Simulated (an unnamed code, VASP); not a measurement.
# TiO2 in two plane-wave programs, part 2 of 2

Aim: how closely do two programs agree when they are given the same cell, functional and k mesh? Of the first pair: The structure shown is the start of the unnamed-code relaxation below; VASP solves that cell, so the two are compared at the walk's first step.

VASP 6.6.1 and the unnamed code.

So far. Step 3 (VASP: single point, PBEsol, DFT+U, start cell, pair 1): The run ends at a pressure of 13.50 GPa, with forces up to 2.1 eV/Å.

## (4) Differences

Known differences besides the potentials themselves: VASP starts from the moments at which the unnamed code ended; U acts on the PAW sphere in VASP and on atomic orbitals in the unnamed code, so only states and trends compare; the cutoff is 420 eV in the unnamed code and 520 eV in VASP (PREC = Accurate, projectors in real space); the unnamed code makes its cores anew for this functional, VASP keeps those of its PBE data sets. Total energies have different zeros and are not compared.

Forces on 8 of the 96 atoms, those with the largest forces and the largest differences (eV/Å; atoms numbered as in POSCAR):

```
atom       unnamed x, y, z           VASP x, y, z
Ti15   0.001, 0.001, 0.874    0.019, 0.007, 0.856
Ti19  0.002, 0.000, -0.875  0.022, -0.001, -0.859
 O37  0.421, -0.421, 0.000  0.568, -0.559, -0.008
 O39  -1.126, 1.126, 0.000  -1.473, 1.468, -0.010
 O50  0.351, 0.351, -0.013    0.353, 0.355, 0.118
 O58  0.214, 0.214, -0.032   0.040, 0.038, -0.041
 O85  1.126, -1.126, 0.000   1.469, -1.471, 0.008
 O87  -0.421, 0.421, 0.000   -0.552, 0.558, 0.003
```

The forces differ by 101 meV/Å r.m.s., which is 39.9 % of the r.m.s. force of 0.254 eV/Å (both taken over all components). Moments aren't recorded for both runs of this pair, so they may hold unlike magnetic states. The cell carries a charge of -1 e against a uniform background, so its pressure also hangs on how the neutralising background is counted, and in a defect's cell a gap may be the spacing between its levels.

## (5) the unnamed code: relaxation, PBEsol, DFT+U

This run makes the geometry at which the two programs are then compared.

The structure compared here is the end of the unnamed-code relaxation.

This is the run of step 2 again, met here at its other cell.

## (6) VASP: single point, PBEsol, DFT+U, relaxed atoms in a fixed cell, pair 2

The same cell, functional, mesh and smearing now go to VASP, with its own data sets.

The input, INCAR:

```
SYSTEM = TiO2
PREC = Accurate
ENCUT = 520
EDIFF = 1E-06
NELM = 200
ISMEAR = -1
SIGMA = 0.01
LREAL = Auto
ALGO = Normal
GGA = PS
NELECT = 769
NBANDS = 456
ISPIN = 2
MAGMOM = 0 -0 0 -0 -0 0 0 -0 0 0.01 0 0.67 0 0.01 0.01 0 0.01 0 0.01 -0 0.01 0 0 0 0 -0 0 -0 -0 0 0 -0 -0 -0 -0 -0 -0 -0 -0.01 -0 -0 -0 -0 -0 -0 -0 -0 -0 -0 -0 -0 -0 -0 -0 -0 -0 -0 -0 -0 -0 -0 -0 -0 -0 -0 -0 -0 -0 -0 -0 -0 -0 -0 -0 -0 -0 -0 -0 -0 -0 -0 -0 -0 -0 -0.01 -0 -0 -0 -0 -0 -0 -0 -0 -0 -0 -0
LDAU = .TRUE.
LDAUTYPE = 2
LDAUL = 2 -1
LDAUU = 5 0
LDAUJ = 0 0
LDAUPRINT = 1
LASPH = .TRUE.
LMAXMIX = 4
LORBIT = 11
LWAVE = .FALSE.
LCHARG = .FALSE.
ISIF = 2
NUPDOWN = 1
GGA_COMPAT = .FALSE.
NCORE = 2
```

The input, POSCAR:

```
TiO2
1.0
    0.0000000000      9.1833286200      5.8784090600
    9.1833286200      0.0000000000      5.8784090600
    9.1833286200      9.1833286200      0.0000000000
Ti O
32 64
Direct
    0.9997250000      0.9995050000      0.0004200000
    0.2495825000      0.2493025000      0.2505925000
[... 1 atom line left out ...]
    0.3746950000      0.3746850000      0.3753450000
[... 1 atom line left out ...]
    0.2498750000      0.2496550000      0.7502700000
[... 1 atom line left out ...]
    0.3746950000      0.3746850000      0.8753450000
[... 1 atom line left out ...]
    0.2493400000      0.7493250000      0.2522600000
[... 1 atom line left out ...]
    0.3746950000      0.8746850000      0.3753450000
[... 1 atom line left out ...]
    0.2493350000      0.7493300000      0.7491450000
    0.1263100000      0.6263000000      0.6237300000
[... 1 atom line left out ...]
    0.5000550000      0.0000400000      0.0015450000
[... 1 atom line left out ...]
    0.6230800000      0.1230700000      0.1269600000
[... 1 atom line left out ...]
    0.5000500000      0.0000450000      0.4984300000
[... 4 atom lines left out ...]
    0.7493125000      0.7495725000      0.2505925000
    0.6244850000      0.6248950000      0.1254900000
[... 1 atom line left out ...]
    0.4998075000      0.5000675000      0.5000975000
[... 1 atom line left out ...]
    0.6244800000      0.6249000000      0.6252000000
[... 7 atom lines left out ...]
    0.2202975000      0.0290825000      0.3753325000
[... 2 atom lines left out ...]
    0.2493500000      0.2496475000      0.9029950000
[... 1 atom line left out ...]
    0.2493400000      0.2496650000      0.5980750000
[... 1 atom line left out ...]
    0.2772300000      0.4711325000      0.6258625000
[... 1 atom line left out ...]
    0.4723675000      0.2769700000      0.6253575000
[... 1 atom line left out ...]
    0.2424075000      0.7423575000      0.4063425000
[... 2 atom lines left out ...]
    0.0256675000      0.7218550000      0.3743950000
    0.2770175000      0.9723625000      0.1253225000
    0.2218600000      0.5256525000      0.3743800000
    0.4723725000      0.7770075000      0.1252925000
    0.9984500000      0.4984400000      0.6534025000
[... 1 atom line left out ...]
    0.9984500000      0.4984400000      0.8497775000
    0.2423675000      0.7423975000      0.6089625000
[... 1 atom line left out ...]
    0.2770175000      0.9723625000      0.6253975000
    0.2218650000      0.5256575000      0.8781525000
    0.4723725000      0.7770075000      0.6253675000
    0.5070225000      0.0069725000      0.1417275000
[... 1 atom line left out ...]
    0.5069825000      0.0070125000      0.3443475000
[... 2 atom lines left out ...]
    0.7766775000      0.4727025000      0.1263125000
[... 7 atom lines left out ...]
    0.7766775000      0.4727025000      0.6243725000
[... 2 atom lines left out ...]
    0.5000500000      0.4997050000      0.1526150000
    0.7490150000      0.7505650000      0.4026225000
    0.4988000000      0.5003850000      0.3480650000
    0.7489950000      0.7505800000      0.0978700000
    0.5290925000      0.7202875000      0.3753575000
    0.7782475000      0.9721500000      0.1248450000
    0.7226250000      0.5267550000      0.3753350000
    0.9724100000      0.7770125000      0.1253150000
    0.4988150000      0.5003650000      0.6528225000
[... 1 atom line left out ...]
    0.5000400000      0.4997225000      0.8476950000
[... 4 atom lines left out ...]
    0.9711425000      0.7772200000      0.6258450000
```

The input, KPOINTS:

```
Automatic mesh
0
Gamma
1 1 1
0 0 0
```

PAW data sets: Ti_sv and O (PBE family, release 64).

On the command line:

```
$ mpirun -np 8 vasp_gam
```

Numbers of over 12 decimals in the logs are rounded to 6 here.

The log of the run:

```text
[banner, memory and clock lines left out]
running    8 mpi-ranks, on    1 nodes
[...]
[... a notice as in an earlier step ...]

 LDA part: xc-table for (Slater+PW92), standard interpolation
 POSCAR, INCAR and KPOINTS ok, starting setup
[...]
entering main loop
       N       E                     dE             d eps       ncg     rms          rms(c)
DAV:   1     0.162430916076E+05    0.16243E+05   -0.41498E+05  1856   0.213E+03
DAV:   2     0.346813754117E+04   -0.12775E+05   -0.12332E+05  1824   0.678E+02
DAV:   3    -0.380754509132E+03   -0.38489E+04   -0.36468E+04  2248   0.305E+02
DAV:   4    -0.103338344412E+04   -0.65263E+03   -0.64746E+03  2512   0.128E+02
DAV:   5    -0.107621888734E+04   -0.42835E+02   -0.42764E+02  2800   0.324E+01BRMIX: very serious problems
 the old and the new charge density differ
 old charge density:   768.00000 new  769.00000
    0.129E+02
DAV:   6    -0.775713233359E+03    0.30051E+03   -0.16753E+03  2512   0.105E+02    0.444E+01
DAV:   7    -0.781043581926E+03   -0.53303E+01   -0.15324E+02  2416   0.208E+01    0.267E+01
DAV:   8    -0.781472076980E+03   -0.42850E+00   -0.19246E+01  2520   0.962E+00    0.789E+00
DAV:   9    -0.781875915248E+03   -0.40384E+00   -0.32160E+00  2616   0.481E+00    0.474E+00
[...]
DAV:  25    -0.782143061116E+03   -0.26522E-05   -0.11301E-04  1824   0.380E-03    0.261E-03
DAV:  26    -0.782143061975E+03   -0.85986E-06   -0.32481E-05  1672   0.267E-03    0.971E-04
DAV:  27    -0.782143062207E+03   -0.23127E-06   -0.41022E-06  1376   0.112E-03
   1 F= -.78214306E+03 E0= -.78214306E+03  d E =0.000000E+00  mag=     1.0000
```

From OUTCAR (step 6):

```text
  FREE ENERGIE OF THE ION-ELECTRON SYSTEM (eV)
  ---------------------------------------------------
  free  energy   TOTEN  =      -782.1430622067 eV

  energy  without entropy=     -782.1430622067  energy(sigma->0) =     -782.14306221

 magnetization (x)
# of ion       s       p       d       tot
------------------------------------------
    1       -0.000  -0.000   0.000   0.000
    2       -0.000  -0.000  -0.000  -0.000
    3        0.000   0.000   0.000   0.000
    4        0.000  -0.000   0.000   0.000
    5       -0.000  -0.000  -0.000  -0.000
    6       -0.000  -0.000   0.000   0.000
    7        0.000   0.000   0.000   0.000
    8        0.000  -0.000   0.000   0.000
    9        0.000   0.000   0.001   0.001
   10        0.001   0.001   0.013   0.014
   11       -0.000  -0.000   0.002   0.002
   12        0.007   0.007   0.816   0.830
   13        0.000   0.000   0.001   0.001
[...]
--------------------------------------------------
tot          0.009  -0.042   0.938   0.906

[... 1 further part left out ...]
```

The run ends at a pressure of 13.31 GPa, with forces up to 0.32 eV/Å.

## (7) Comparison

What differs besides the data sets and the points named for the pairs above, as far as they apply: site moments are counted in spheres of each program's own size. Total energies have different zeros and are not compared.

Compared:

```
                             quantity  unnamed  VASP  difference
total moment, fixed by the input (μB)    1.00  1.00        0.00
                  moment on Ti12 (μB)    0.67  0.83       -0.16
```

The cell carries a charge of -1 e against a uniform background, so its pressure also hangs on how the neutralising background is counted, and in a defect's cell a gap may be the spacing between its levels.

## (8) Results

- r.m.s. force difference (single point, PBEsol, DFT+U, start cell, pair 1): 40 % of the r.m.s. force
- difference in moment on Ti12 (single point, PBEsol, DFT+U, relaxed atoms in a fixed cell, pair 2): -0.16 μB

**Reading.** The r.m.s. force difference is 40 % of the r.m.s. force (single point, PBEsol, DFT+U, start cell, pair 1). What causes the difference of the single point, PBEsol, DFT+U, start cell, pair 1 pair stays open here. How closely two codes agree says nothing of how well the functional describes the real material.

[Lines on the potential files, build, host, timing and source positions are cut from VASP's logs without a mark.]

[Logs are printed without paths, hosts, clocks, repeated set-up lines and the standing remarks that a program may print on its own settings, such as how far it seeks lower states.]

[Hosts, paths, dates, database ids (printed as entryN), source tags and the programs' standing remarks are cut or masked in the printed files.]

[VASP runs that did not converge can be left out without a line of their own.]
